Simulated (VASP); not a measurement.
Given:

```
CELL_PARAMETERS angstrom
      5.09867     0.00000     0.00000
      0.00000     5.09867     0.00000
      0.00000     0.00000     3.62806
ATOMIC_POSITIONS crystal
  Ce 0.50000 0.50000 0.50000
  Ce 0.00000 0.00000 0.00000
  O  0.81240 0.18760 0.50000
  O  0.18760 0.81240 0.50000
  O  0.31240 0.31240 0.00000
  O  0.68760 0.68760 0.00000
```

Level of theory: r2SCAN meta-GGA, VASP's PBE PAW potentials (set 64) (plane waves; VASP). Settings: 520 eV cut-off, 5×5×7 Γ-centred mesh, tetrahedra with Blöchl corrections, potentials Ce O.

**Question.** The job: CeO2 (space group P4_2/mnm), 6 atoms, r2SCAN, static run plus bands along nine high-symmetry lines (6 k-points each), 520 eV, 5×5×7 Γ-centred mesh. Roughly how much core time does it take on a busy server core?

**Answer.** About 10 core-minutes (one run on a shared machine, a rough figure). It had 24 irreducible k-points on the mesh, 28 bands, up to 2563 plane waves and 24 electronic steps.

The structure comes from a computed database's CeO2 entry (P4_2/mnm); how it stands against other phases isn't given here. It was relaxed first.
